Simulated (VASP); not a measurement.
These are rev-vdW-DF2, VASP's PBE PAW potentials (set 64) (plane waves; VASP) values and carry that method's errors.

A VASP calculation is set up with these files.

INCAR:
```
AGGAC=0.0
ALGO=Normal
EDIFF=1E-7
EDIFFG=-0.01
ENCUT=520
GGA=MK
IBRION=2
ISIF=4
ISMEAR=1
LASPH=.TRUE.
LCHARG=.FALSE.
LREAL=.FALSE.
LUSE_VDW=.TRUE.
LWAVE=.FALSE.
NELM=100
NSW=30
PARAM1=0.1234568
PARAM2=0.7114
PREC=Accurate
SIGMA=0.1
SYSTEM=AlB2
ZAB_VDW=-1.8867
```

KPOINTS:
```
Automatic mesh
0
G
 12 12 9
0 0 0
```

POSCAR:
```
AlB2
1.0
  1.4707652647  -2.5474397119   0.0000000000
  1.4707652647   2.5474397119   0.0000000000
  0.0000000000   0.0000000000   3.2219540542
Al B
1 2
Cartesian
  1.4707652647   2.5474397119   0.0000000000
  1.4707652647   0.8491482689   1.6109770271
  1.4707652647  -0.8491482689   1.6109770271
```

POTCAR, in this order: Al B (PBE.64 set). Program: vasp_std.

Problem. Predict the energy per atom (σ→0), band gap (on the k-mesh).

Solution. 
```yaml
energy per atom (σ→0): -5.023 eV/atom
band gap (on the k-mesh): none (metal, semimetal or under 0.01 eV)
```

File OSZICAR:
```
...
       N       E                     dE             d eps       ncg     rms          rms(c)
DAV:   1    -0.150710313748E+02   -0.14428E-02   -0.17697E-02  2200   0.118E+00    0.883E-02
DAV:   2    -0.150706435724E+02    0.38780E-03   -0.96384E-04  1912   0.219E-01    0.426E-02
DAV:   3    -0.150705796859E+02    0.63886E-04   -0.33294E-04  2000   0.115E-01    0.137E-02
DAV:   4    -0.150705787738E+02    0.91207E-06   -0.99474E-06  1800   0.276E-02    0.455E-03
DAV:   5    -0.150705787689E+02    0.49664E-08   -0.10157E-06  1904   0.670E-03    0.172E-03
DAV:   6    -0.150705787589E+02    0.99935E-08   -0.73940E-08  1208   0.217E-03
   3 F= -.15070579E+02 E0= -.15070450E+02  d E =-.257401E-02
```

The compound is AlB2 in the AlB2 type structure. This cell is one point of a volume scan, at 0.94 of the reference volume. Symmetry was kept, so distortions that lower it aren't found. The electron count is odd and the run is not spin-polarised, which forces a metal.
